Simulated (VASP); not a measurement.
These are r2SCAN meta-GGA, VASP's PBE PAW potentials (set 64) (plane waves; VASP) values and carry that method's errors.

VASP input:

**POSCAR**
```
ZnSnO3
1.0
  2.6572507796   1.5341642460   4.6903005872
 -2.6572507751   1.5341642538   4.6903005872
 -0.0000000045  -3.0683284998   4.6903005872
Zn Sn O
2 2 6
Cartesian
 -0.0000000000   0.0000000000   5.1399955149
 -0.0000000000  -0.0000000000   8.9309062467
 -0.0000000000  -0.0000000000   2.1063581829
  0.0000000000  -0.0000000000  11.9645435787
 -1.0525146906  -1.5651492815   5.8800947557
  1.0525146906   1.5651492815   8.1908070059
  1.8817165621  -0.1289296994   5.8800947557
 -1.8817165621   0.1289296994   8.1908070059
 -0.8292018714   1.6940789809   5.8800947557
  0.8292018714  -1.6940789809   8.1908070059
```

**INCAR**
```
ALGO=Normal   ! blocked Davidson
METAGGA=R2SCAN
ISMEAR=0   ! Gaussian
LMIXTAU=.TRUE.
ENCUT=520
EDIFFG=-0.02
LMAXMIX=4   ! l cut-off of mixed one-centre charges
LREAL=.FALSE.
ISIF=3
NELM=100   ! most electronic steps
EDIFF=1E-6   ! SCF stop (eV)
NSW=60
PREC=Accurate
LWAVE=.FALSE.
SIGMA=0.05   ! width (eV)
LASPH=.TRUE.
LCHARG=.FALSE.
IBRION=2
SYSTEM=ZnSnO3
```

### KPOINTS
```
Automatic mesh
0
Gamma
5 5 5
0 0 0
```

POTCAR, in this order: Zn Sn_d O (PBE.64 set). Program: vasp_std.

What VASP printed:

File OSZICAR:
```
       N       E                     dE             d eps       ncg     rms          rms(c)
DAV:   1     0.113886908851E+04    0.11389E+04   -0.43446E+04  2564   0.270E+03
DAV:   2     0.100315114068E+03   -0.10386E+04   -0.10000E+04  2440   0.729E+02
DAV:   3    -0.130511042106E+03   -0.23083E+03   -0.22588E+03  2564   0.274E+02
DAV:   4    -0.148270798990E+03   -0.17760E+02   -0.17541E+02  2896   0.826E+01
DAV:   5    -0.148778795779E+03   -0.50800E+00   -0.50607E+00  2780   0.147E+01    0.199E+01
DAV:   6    -0.123760488882E+03    0.25018E+02   -0.19492E+01  4064   0.930E+01    0.112E+01
DAV:   7    -0.118685238437E+03    0.50753E+01   -0.11679E+01  2916   0.220E+01    0.647E+00
DAV:   8    -0.128622091043E+03   -0.99369E+01   -0.29950E+00  3208   0.319E+01    0.218E+00
DAV:   9    -0.117763524302E+03    0.10859E+02   -0.20439E+00  3084   0.283E+01    0.153E+00
DAV:  10    -0.120345527367E+03   -0.25820E+01   -0.17493E+00  2456   0.970E+00    0.762E-01
DAV:  11    -0.120354999277E+03   -0.94719E-02   -0.12211E-01  2888   0.289E+00    0.101E+00
DAV:  12    -0.120328808965E+03    0.26190E-01   -0.23516E-02  3436   0.257E+00    0.585E-01
DAV:  13    -0.120322459966E+03    0.63490E-02   -0.76470E-03  3624   0.627E-01    0.533E-01
DAV:  14    -0.120324724794E+03   -0.22648E-02   -0.25047E-03  3372   0.532E-01    0.671E-01
DAV:  15    -0.120424464845E+03   -0.99740E-01   -0.10501E-01  3072   0.739E+00    0.229E+00
DAV:  16    -0.120398203952E+03    0.26261E-01   -0.82091E-02  2908   0.803E+00    0.623E-01
DAV:  17    -0.120358136898E+03    0.40067E-01   -0.17060E-01  3132   0.104E+01    0.312E+00
DAV:  18    -0.120395155253E+03   -0.37018E-01   -0.65996E-02  2776   0.480E+00    0.200E+00
DAV:  19    -0.120388608736E+03    0.65465E-02   -0.96956E-03  3132   0.235E+00    0.142E+00
DAV:  20    -0.120381952457E+03    0.66563E-02   -0.19712E-02  3520   0.322E+00    0.563E-01
DAV:  21    -0.120382332337E+03   -0.37988E-03   -0.10411E-02  2800   0.587E-01    0.566E-01
DAV:  22    -0.120381941501E+03    0.39084E-03   -0.57507E-04  4040   0.528E-01    0.450E-01
DAV:  23    -0.120381716407E+03    0.22509E-03   -0.18821E-03  3180   0.103E+00    0.192E-01
DAV:  24    -0.120381658123E+03    0.58284E-04   -0.10240E-03  3612   0.259E-01    0.128E-01
DAV:  25    -0.120381622840E+03    0.35283E-04   -0.73442E-05  3616   0.723E-02    0.106E-01
DAV:  26    -0.120381689565E+03   -0.66725E-04   -0.11247E-04  2748   0.240E-01    0.240E-02
DAV:  27    -0.120381677951E+03    0.11614E-04   -0.54580E-05  3064   0.582E-02    0.482E-03
DAV:  28    -0.120381679124E+03   -0.11737E-05   -0.58195E-06  2196   0.266E-02    0.464E-03
DAV:  29    -0.120381674706E+03    0.44182E-05   -0.18488E-06  1596   0.267E-02    0.685E-03
DAV:  30    -0.120381674963E+03   -0.25649E-06   -0.95105E-07  1344   0.281E-02
   1 F= -.12038167E+03 E0= -.12038167E+03  d E =-.120382E+03
       N       E                     dE             d eps       ncg     rms          rms(c)
DAV:   1    -0.120409142691E+03   -0.27468E-01   -0.38824E+00  2692   0.166E+01    0.159E+00
DAV:   2    -0.120389162237E+03    0.19980E-01   -0.25149E-01  3232   0.602E+00    0.485E-01
DAV:   3    -0.120384339955E+03    0.48223E-02   -0.12153E-02  3060   0.163E+00    0.251E-01
DAV:   4    -0.120381284448E+03    0.30555E-02   -0.57361E-03  3256   0.104E+00    0.513E-02
DAV:   5    -0.120383824721E+03   -0.25403E-02   -0.33816E-03  2584   0.489E-01    0.504E-02
DAV:   6    -0.120383906051E+03   -0.81330E-04   -0.21402E-04  3336   0.183E-01    0.298E-02
DAV:   7    -0.120384008396E+03   -0.10235E-03   -0.54376E-05  3144   0.902E-02    0.172E-02
DAV:   8    -0.120384020361E+03   -0.11966E-04   -0.23847E-05  2716   0.364E-02    0.699E-03
DAV:   9    -0.120384020816E+03   -0.45430E-06   -0.45567E-06  2516   0.147E-02
   2 F= -.12038402E+03 E0= -.12038402E+03  d E =-.234585E-02
       N       E                     dE             d eps       ncg     rms          rms(c)
DAV:   1    -0.120390104961E+03   -0.60846E-02   -0.65660E-01  2728   0.695E+00    0.650E-01
DAV:   2    -0.120386715464E+03    0.33895E-02   -0.42652E-02  3176   0.246E+00    0.201E-01
DAV:   3    -0.120386078750E+03    0.63671E-03   -0.21798E-03  3096   0.659E-01    0.102E-01
DAV:   4    -0.120385679323E+03    0.39943E-03   -0.98648E-04  3220   0.423E-01    0.219E-02
DAV:   5    -0.120386171668E+03   -0.49234E-03   -0.56068E-04  2504   0.198E-01    0.204E-02
DAV:   6    -0.120386161305E+03    0.10362E-04   -0.38383E-05  3540   0.813E-02    0.112E-02
DAV:   7    -0.120386170995E+03   -0.96901E-05   -0.93453E-06  2524   0.354E-02    0.633E-03
DAV:   8    -0.120386170954E+03    0.41036E-07   -0.40560E-06  2288   0.161E-02
   3 F= -.12038617E+03 E0= -.12038617E+03  d E =-.449599E-02
       N       E                     dE             d eps       ncg     rms          rms(c)
DAV:   1    -0.120394362630E+03   -0.81916E-02   -0.45642E-01  3124   0.662E+00    0.656E-01
DAV:   2    -0.120387741715E+03    0.66209E-02   -0.40323E-02  2948   0.224E+00    0.270E-01
DAV:   3    -0.120386657919E+03    0.10838E-02   -0.25860E-03  3256   0.720E-01    0.126E-01
DAV:   4    -0.120386315415E+03    0.34250E-03   -0.88830E-04  3364   0.493E-01    0.341E-02
DAV:   5    -0.120386634356E+03   -0.31894E-03   -0.56320E-04  2496   0.189E-01    0.193E-02
DAV:   6    -0.120386672699E+03   -0.38343E-04   -0.40937E-05  3104   0.101E-01    0.963E-03
DAV:   7    -0.120386675883E+03   -0.31843E-05   -0.91003E-06  2600   0.211E-02    0.598E-03
DAV:   8    -0.120386677478E+03   -0.15948E-05   -0.35752E-06  2228   0.288E-02    0.458E-03
DAV:   9    -0.120386674001E+03    0.34777E-05   -0.96106E-07  1600   0.175E-02    0.122E-03
DAV:  10    -0.120386675157E+03   -0.11561E-05   -0.53302E-07  1560   0.613E-03    0.976E-04
DAV:  11    -0.120386675193E+03   -0.36589E-07   -0.74266E-08  1316   0.235E-03
   4 F= -.12038668E+03 E0= -.12038668E+03  d E =-.504239E-03
```

### OUTCAR
```
------------------------ aborting loop because EDIFF is reached ----------------------------------------
  FORCE on cell =-STRESS in cart. coord.  units (eV):
  Direction    XX          YY          ZZ          XY          YZ          ZX
  --------------------------------------------------------------------------------------
  Total       -0.1148726     -0.1148726      0.0493997      0.0000076      0.0000000      0.0000000
  in kB       -1.6057513     -1.6057509      0.6905355      0.0001069      0.0000000      0.0000000
  external PRESSURE =      -0.8403222 kB  Pullay stress =       0.0000000 kB
  volume of cell :      114.62
      direct lattice vectors                 reciprocal lattice vectors
     2.656698831  1.533845393  4.687848082     0.188203505  0.108659345  0.071105831
    -2.656698666  1.533845679  4.687848082    -0.188203493  0.108659365  0.071105831
    -0.000000165 -3.067691072  4.687848082    -0.000000012 -0.217318710  0.071105831
 POSITION                                       TOTAL-FORCE (eV/Angst)
 -----------------------------------------------------------------------------------
      0.00000     -0.00000      5.13389        -0.000000      0.000000     -0.015128
      0.00000      0.00000      8.92966         0.000000     -0.000000      0.015128
      0.00000     -0.00000      2.10396        -0.000000     -0.000000      0.017661
      0.00000     -0.00000     11.95959        -0.000000      0.000000     -0.017661
     -1.05146     -1.56903      5.88415         0.001319      0.013605      0.005640
      1.05146      1.56903      8.17940        -0.001319     -0.013605     -0.005640
      1.88455     -0.12607      5.88415        -0.012442     -0.005661      0.005640
     -1.88455      0.12607      8.17940         0.012442      0.005661     -0.005640
     -0.83309      1.69510      5.88415         0.011123     -0.007945      0.005640
      0.83309     -1.69510      8.17940        -0.011123      0.007945     -0.005640
 -----------------------------------------------------------------------------------
    total drift:                               -0.000000      0.000000      0.000000
  FREE ENERGIE OF THE ION-ELECTRON SYSTEM (eV)
  ---------------------------------------------------
  free  energy   TOTEN  =      -120.3866751932 eV

  energy  without entropy=     -120.3866751932  energy(sigma->0) =     -120.38667519

 reached required accuracy - stopping structural energy minimisation
```
(Selected blocks of OUTCAR.)

File CONTCAR:
```
ZnSnO3
   1.00000000000000
     2.6566988312067816    1.5338453927731399    4.6878480815018007
    -2.6566986657981699    1.5338456792750630    4.6878480815018007
    -0.0000001654086115   -3.0676910720482033    4.6878480815018007
  Zn              Sn              O
     2     2     6
Direct
     0.3650493845759767    0.3650493845759767    0.3650493845759767
     0.6349506154240232    0.6349506154240232    0.6349506154240232
     0.1496036410866050    0.1496036410866050    0.1496036410866050
     0.8503963589133949    0.8503963589133949    0.8503963589133949
     0.0500198101231816    0.4457950440383466    0.7593769856601499
     0.9499801898768184    0.5542049559616533    0.2406230143398501
     0.7593769856599795    0.0500198101233790    0.4457950440383195
     0.2406230143400205    0.9499801898766209    0.5542049559616804
     0.4457950440385170    0.7593769856599524    0.0500198101232087
     0.5542049559614829    0.2406230143400476    0.9499801898767913
```

The structure comes from a computed database's ZnSnO3 entry (R-3); how it stands against other phases isn't given here. This run relaxes it. Symmetry was kept, so distortions that lower it aren't found. The start is the result of an earlier pass.
